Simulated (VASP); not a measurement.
Calculation: PBEsol GGA, VASP's PBE PAW potentials (set 64) (plane waves; VASP).

The input files of a VASP run:

**KPOINTS**
```
k-points along high-symmetry lines
15
Line-mode
Reciprocal
  0.000000   0.000000   0.000000 ! GAMMA
 -0.500000  -0.500000   0.000000 ! X

 -0.500000  -0.500000   0.000000 ! X
 -0.375000  -0.375000   0.250000 ! U

 -0.375000   0.000000   0.375000 ! K
  0.000000   0.000000   0.000000 ! GAMMA

  0.000000   0.000000   0.000000 ! GAMMA
 -0.000000  -0.000000   0.500000 ! L

 -0.000000  -0.000000   0.500000 ! L
 -0.500000  -0.250000   0.250000 ! W

 -0.500000  -0.250000   0.250000 ! W
 -0.500000  -0.500000   0.000000 ! X
```

### INCAR
```
# general
SYSTEM   =  HgTe
PREC     =  Accurate
ENCUT    =  520   # plane-wave cut-off (eV)
LREAL    =  .FALSE.
LASPH    =  .TRUE.   # aspherical one-centre terms
ICHARG   =  11   # fixed density

# electronic loop
EDIFF    =  1E-7   # SCF stop (eV)
NELM     =  100
ALGO     =  Normal
LMAXMIX  =  6

# smearing
ISMEAR   =  0   # Gaussian
SIGMA    =  0.05   # width (eV)

# functional
GGA      =  PS

# output
LWAVE    =  .FALSE.
LCHARG   =  .FALSE.
LORBIT   =  11   # lm-projected
```

File POSCAR:
```
HgTe
6.516590
  0.0000000000   0.4999999975   0.4999999975
  0.4999999975   0.0000000000   0.4999999975
  0.4999999975   0.4999999975   0.0000000000
Hg Te
1 1
Cart
  0.0000000000   0.0000000000   0.0000000000
  0.2499999987   0.2499999987   0.2499999987
```

POTCAR, in this order: Hg Te (PBE.64 set). Program: vasp_std. Read from the step before: CHGCAR.

Output

**OSZICAR**
```
       N       E                     dE             d eps       ncg     rms          rms(c)
DAV:   1     0.106559324367E+03    0.10656E+03   -0.82578E+03  2356   0.119E+03
DAV:   2     0.830010464469E+00   -0.10573E+03   -0.10077E+03  2640   0.267E+02
DAV:   3    -0.337193109521E+01   -0.42019E+01   -0.41743E+01  2785   0.543E+01
DAV:   4    -0.341461177120E+01   -0.42681E-01   -0.42224E-01  3345   0.508E+00
DAV:   5    -0.341480504552E+01   -0.19327E-03   -0.19325E-03  2810   0.284E-01
DAV:   6    -0.341481059970E+01   -0.55542E-05   -0.55539E-05  3299   0.319E-02
DAV:   7    -0.341481067067E+01   -0.70965E-07   -0.71366E-07  2524   0.253E-03
   1 F= -.34148107E+01 E0= -.34132239E+01  d E =-.317361E-02
```

### OUTCAR
```
 val. band max:        2.6979504670   @ k =   0.0000   0.0000   0.0000

 cond. band min:       2.8061172124   @ k =   0.0000   0.0000   0.0357



 k-point     1 :       0.0000    0.0000    0.0000
  band No.  band energies     occupation
      1      -9.1532      2.00000
      2      -4.5072      2.00000
      3      -4.5072      2.00000
      4      -4.5072      2.00000
      5      -4.0005      2.00000
      6      -4.0005      2.00000
      7       1.8363      2.00000
      8       2.6980      1.47047
      9       2.6980      1.47047
     10       2.6980      1.47047
     11       6.9222      0.00000
     12       6.9222      0.00000
     13       6.9222      0.00000

 k-point     2 :      -0.0357   -0.0357    0.0000
  band No.  band energies     occupation
      1      -9.1449      2.00000
      2      -4.5066      2.00000
      3      -4.5039      2.00000
      4      -4.5039      2.00000
      5      -4.0019      2.00000
      6      -3.9998      2.00000
      7       1.6580      2.00000
      8       2.6564      1.92878
      9       2.6564      1.92878
     10       2.8748      0.00001
     11       6.8306      0.00000
     12       6.9759      0.00000
     13       6.9759      0.00000

 k-point     3 :      -0.0714   -0.0714    0.0000
  band No.  band energies     occupation
      1      -9.1202      2.00000
      2      -4.5043      2.00000
      3      -4.4939      2.00000
      4      -4.4939      2.00000
      5      -4.0057      2.00000
      6      -3.9976      2.00000
      7       1.3062      2.00000
      8       2.5386      2.00000
      9       2.5386      2.00000
     10       3.2201      0.00000
     11       6.6108      0.00000
     12       7.1301      0.00000
     13       7.1301      0.00000

 k-point     4 :      -0.1071   -0.1071    0.0000
  band No.  band energies     occupation
      1      -9.0799      2.00000
      2      -4.4997      2.00000
      3      -4.4775      2.00000
      4      -4.4775      2.00000
...
```

The density is held fixed in this step, so its total energy and stress have no physical meaning. Unless said otherwise, spin-orbit coupling is left out, though it shifts the bands of the heavy elements here.

The compound is HgTe in the zinc blende structure. It was relaxed first. The band edges printed above don't mark a real gap: bands 8 to 10 meet at Γ and are partly filled there, so the gap is zero at this level. The printed conduction band minimum is only the next k-point's level.
